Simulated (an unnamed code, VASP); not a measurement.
# Cross-check of CdCl2 between VASP and the unnamed code, part 2 of 2

Aim: how closely do two programs agree when they are given the same cell, functional and k mesh? The cell is generated by rule, not measured, and may not be a known phase. Of the first pair: The structure shown is the start of the unnamed-code relaxation below; VASP solves that cell, so the two are compared at the walk's first step.

VASP 6.6.1 and the unnamed code.

So far: Set-up; the unnamed code: relaxation, PBE with D3(BJ); VASP: single point, PBE with D3(BJ), start cell, pair 1.

### 3. VASP: single point, PBE with D3(BJ), start cell, pair 1 (continued)

Level of this step: PBE with D3(BJ); plane waves and PAW (Cl, Cd); invented cell (VASP).

Numbers of over 12 decimals in the logs are rounded to 6 here.

Parts of OUTCAR (step 3):

```text
ion  position               nearest neighbor table
   1  0.333  0.667  0.000-   3 2.64   3 2.64   3 2.64
   2  0.667  0.333  0.485-   3 2.64   3 2.64   3 2.64
   3  0.000  0.000  0.243-   1 2.64   2 2.64   1 2.64   2 2.64   1 2.64   2 2.64

  LATTYP: Found a hexagonal cell.
 ALAT       =     3.8600000000
 C/A-ratio  =     1.5155440415

 Subroutine GETGRP returns: Found 12 space group operations
 (whereof  6 operations were pure point group operations)

The static configuration has the point symmetry C_3v.
 The point group associated with its full space group is D_3d.

 Found     35 irreducible k-points:

   k-points           NKPTS =     35   k-points in BZ     NKDIM =     35   number of bands    NBANDS=     19

   dimension x,y,z NGX =    28 NGY =   28 NGZ =   40
   dimension x,y,z NGXF=    56 NGYF=   56 NGZF=   80

   ENCUT  =  400.0 eV  29.40 Ry    5.42 a.u.   6.29  6.29  9.54*2*pi/ulx,y,z

   NELECT =      26.0000    total number of electrons

 k-points in reciprocal lattice and weights: Automatic mesh
   0.00000000  0.00000000  0.00000000       0.004
   0.12500000  0.00000000  0.00000000       0.023
   0.25000000  0.00000000  0.00000000       0.023
   0.37500000  0.00000000  0.00000000       0.023
   0.50000000  0.00000000  0.00000000       0.012
   0.12500000  0.12500000  0.00000000       0.023
   0.25000000  0.12500000  0.00000000       0.047
   0.37500000  0.12500000  0.00000000       0.047
   0.25000000  0.25000000  0.00000000       0.023
[...]
0.25000000  0.25000000  0.50000000       0.023
   0.37500000  0.25000000  0.50000000       0.023

 average (electrostatic) potential at core
       1 -94.0166       2 -94.0166       3 -39.8170

 E-fermi :   1.3395

 k-point     1 :       0.0000    0.0000    0.0000
  band No.  band energies     occupation
    ...
      9      -1.0409      2.00000
     10      -1.0409      2.00000
     11      -0.5845      2.00000
     12      -0.5845      2.00000
     13      -0.5626      2.00000
     14       3.1354      0.00000
     15       5.8710      0.00000
     16       8.9046      0.00000
     17       8.9046      0.00000
     18      10.7180      0.00000
    ...

 k-point     2 :       0.1250    0.0000    0.0000
  band No.  band energies     occupation
    ...
      9      -1.5245      2.00000
     10      -1.2146      2.00000
     11      -0.9044      2.00000
     12      -0.5407      2.00000
     13      -0.5036      2.00000
     14       3.6474      0.00000
     15       6.3781      0.00000
     16       8.1531      0.00000
     17       9.1174      0.00000
     18      10.6315      0.00000
    ...

 k-point     3 :       0.2500    0.0000    0.0000
  band No.  band energies     occupation
    ...
      9      -2.2619      2.00000
     10      -1.5709      2.00000
     11      -1.5328      2.00000
     12      -0.5301      2.00000
     13      -0.4900      2.00000
     14       4.4683      0.00000
     15       6.8567      0.00000
     16       7.9745      0.00000
     17       9.3839      0.00000
     18       9.8102      0.00000
    ...

 Edisp (eV)   -0.70982

  Total       0.17698     0.17698     0.25298     0.00000    -0.00000     0.00000
  in kB       3.75649     3.75649     5.36956     0.00000    -0.00000     0.00000
  external pressure =        4.29 kB  Pullay stress =        0.00 kB

  energy-cutoff  :      400.00
  volume of cell :       75.49
      direct lattice vectors                 reciprocal lattice vectors
     3.860000000  0.000000000  0.000000000     0.259067358  0.149572611  0.000000000
    -1.930000000  3.342858000  0.000000000     0.000000000  0.299145222  0.000000000
     0.000000000  0.000000000  5.850000000     0.000000000  0.000000000  0.170940171

 POSITION                                       TOTAL-FORCE (eV/Angst)
 -----------------------------------------------------------------------------------
     -0.00000      2.22857      0.00000        -0.000000      0.000000     -0.176437
      1.93000      1.11429      2.84000         0.000000      0.000000      0.176437
      0.00000      0.00000      1.42000        -0.000000      0.000000      0.000000
 -----------------------------------------------------------------------------------
    total drift:                               -0.000000     -0.000000     -0.000031

  FREE ENERGIE OF THE ION-ELECTRON SYSTEM (eV)
  ---------------------------------------------------
  free  energy   TOTEN  =        -8.3557625932 eV

  energy  without entropy=       -8.3557625932  energy(sigma->0) =       -8.35576259

 total charge
# of ion       s       p       d       tot
------------------------------------------
    1        1.604   3.510   0.000   5.114
    2        1.604   3.510   0.000   5.114
    3        0.329   0.239   9.618  10.187
--------------------------------------------------
tot          3.536   7.259   9.618  20.414

[... 3 further parts left out ...]
```

The gap is read on the k-mesh alone, so it is an upper bound where the band edges lie off the mesh.

### 4. Side by side

Known differences besides the potentials themselves: fixed occupations in the unnamed code, narrow Gaussian smearing in VASP; the data sets hold 34 valence electrons in the unnamed code (on its default PAW (the set named soft_2) files) and 26 in VASP; the cutoff is 420 eV in the unnamed code and 400 eV in VASP. Total energies have different zeros and are not compared.

Forces (eV/Å; atoms numbered as in POSCAR):

| atom | unnamed code x, y, z | VASP x, y, z |
| --- | --- | --- |
| Cl1 | 0.000, 0.000, -0.135 | 0.000, 0.000, -0.176 |
| Cl2 | 0.000, 0.000, 0.135 | 0.000, 0.000, 0.176 |
| Cd3 | 0.000, 0.000, 0.000 | 0.000, 0.000, 0.000 |

The forces differ by 20 meV/Å r.m.s., which is 23.5 % of the r.m.s. force of 0.083 eV/Å (both taken over all components).

### 5. Other set-ups

Further runs change the set-up of one program: the unnamed code's method, potentials or start, or VASP's data sets, cutoff or form of LDA. The table gives that difference for each run.

| run | r.m.s. force difference (meV/Å) |
| --- | --- |
| as above | 20 |
| VASP with the data sets Cl and Cd_sv_GW and a cutoff of 480 eV | 1.7 |

### 6. The unnamed code: relaxation, PBE with D3(BJ)

This run makes the geometry at which the two programs are then compared. The cell compared in this pair holds 75.35 Å³, against 75.49 Å³ for the pair before.

The structure compared here is the end of the unnamed-code relaxation.

This is the run of step 2 again, met here at its other cell.

### 7. VASP: single point, PBE with D3(BJ), cell relaxed in part, pair 2

The same cell, functional and mesh now go to VASP, with its own data sets.

File INCAR:

```
SYSTEM = CdCl2
PREC = Accurate
ENCUT = 500
EDIFF = 1E-06
NELM = 120
ISMEAR = 0
SIGMA = 0.01
LREAL = .FALSE.
ALGO = Normal
GGA = PE
IVDW = 12
NBANDS = 19
LORBIT = 11
LWAVE = .FALSE.
LCHARG = .FALSE.
ISIF = 2
LASPH = .TRUE.
GGA_COMPAT = .FALSE.
EFERMI = MIDGAP
```

File POSCAR:

```
CdCl2
1.0
    3.8600000000      0.0000000000      0.0000000000
   -1.9300000000      3.3428580586      0.0000000000
    0.0000000000      0.0000000000      5.8392463512
Cl Cd
2 1
Direct
    0.3333333333      0.6666666667      0.9960815978
    0.6666666667      0.3333333333      0.4893884876
    0.0000000000      0.0000000000      0.2427350427
```

File KPOINTS:

```
Automatic mesh
0
Gamma
8 8 4
0 0 0
```

Potentials, in the order of the species: Cl and Cd (PBE family, release 64).

On the command line:

```bash
$ mpirun -np 1 vasp_std
```

The program printed:

```text
[... set-up lines as in an earlier step ...]
 entering main loop
       N       E                     dE             d eps       ncg     rms          rms(c)
DAV:   1     0.179652666413E+03    0.17965E+03   -0.12476E+04  1330   0.120E+03
DAV:   2     0.274628859389E+01   -0.17691E+03   -0.17129E+03  1627   0.287E+02
DAV:   3    -0.818971847956E+01   -0.10936E+02   -0.10901E+02  1554   0.733E+01
DAV:   4    -0.830660761512E+01   -0.11689E+00   -0.11684E+00  1688   0.809E+00
[...]
DAV:  11    -0.765130032492E+01   -0.14686E-04   -0.13640E-04  1550   0.126E-01    0.285E-02
DAV:  12    -0.765131793627E+01   -0.17611E-04   -0.28673E-05  1404   0.436E-02    0.677E-03
DAV:  13    -0.765131788853E+01    0.47742E-07   -0.30914E-06  1644   0.210E-02
   1 F= -.83628049E+01 E0= -.83628049E+01  d E =0.000000E+00
```

OUTCAR, selected parts (step 7):

```text
 Edisp (eV)   -0.71149

  Total       0.06652     0.06652     0.08520    -0.00000    -0.00000     0.00000
  in kB       1.41452     1.41452     1.81177    -0.00000    -0.00000     0.00000
  external pressure =        1.55 kB  Pullay stress =        0.00 kB

 POSITION                                       TOTAL-FORCE (eV/Angst)
 -----------------------------------------------------------------------------------
     -0.00000      2.22857      5.81637         0.000000     -0.000000     -0.038624
      1.93000      1.11429      2.85766        -0.000000      0.000000      0.038624
      0.00000      0.00000      1.41739        -0.000000      0.000000      0.000000
 -----------------------------------------------------------------------------------
    total drift:                               -0.000000      0.000000     -0.000029

  FREE ENERGIE OF THE ION-ELECTRON SYSTEM (eV)
  ---------------------------------------------------
  free  energy   TOTEN  =        -8.3628049138 eV

  energy  without entropy=       -8.3628049138  energy(sigma->0) =       -8.36280491

[... 1 part as in an earlier step ...]

[... 2 further parts left out ...]
[key lines of the parts left out:]
E-fermi :   1.3285
```

The run ends at a pressure of 0.15 GPa, with forces up to 0.039 eV/Å.

### 8. Differences

What differs besides the data sets and the points named for the pairs above, as far as they apply: the data sets hold 34 valence electrons in the unnamed code (on its default PAW (the set named soft_2) files) and 26 in VASP; the cutoff is 420 eV in the unnamed code and 500 eV in VASP; the unnamed code's pressure holds a Pulay correction, VASP's none. Total energies have different zeros and are not compared.

Both answers:

| quantity | unnamed code | VASP | difference |
| --- | --- | --- | --- |
| pressure (GPa) | -0.06 | 0.15 | -0.22 |
| gap on the k mesh (eV) | 3.538 | 3.534 | +0.003 |

The largest component of a force difference here is 38 meV/Å. A gap on the mesh is an upper bound, since the band edges may lie between its points.

### 9. What came out

| Quantity | Value |
| --- | --- |
| r.m.s. force difference (single point, PBE with D3(BJ), start cell, pair 1) | 20 meV/Å |
| r.m.s. force difference (single point, PBE with D3(BJ), cell relaxed in part, pair 2) | 18 meV/Å |

**Reading.** The r.m.s. force difference is 20 meV/Å (single point, PBE with D3(BJ), start cell, pair 1), beyond the 12 meV/Å picked in this series as the mark of a large difference. The data sets hold unlike numbers of valence electrons (34 in the unnamed code and 26 in VASP), so part of the differences may come from the potentials. Single point, PBE with D3(BJ), start cell, pair 1, VASP with the data sets Cl and Cd_sv_GW and a cutoff of 480 eV: r.m.s. force difference goes from 20 to 1.7 meV/Å. What causes the difference of the single point, PBE with D3(BJ), cell relaxed in part, pair 2 pair stays open here. How closely two codes agree says nothing of how well the functional describes the real material.

[Lines on the potential files, build, host, timing and source positions are cut from VASP's logs without a mark.]

[Logs are printed without paths, hosts, clocks, repeated set-up lines and the standing remarks that a program may print on its own settings, such as how far it seeks lower states.]

[Hosts, paths, dates, database ids (printed as entryN), source tags and the programs' standing remarks are cut or masked in the printed files.]

[VASP runs that did not converge can be left out without a line of their own.]
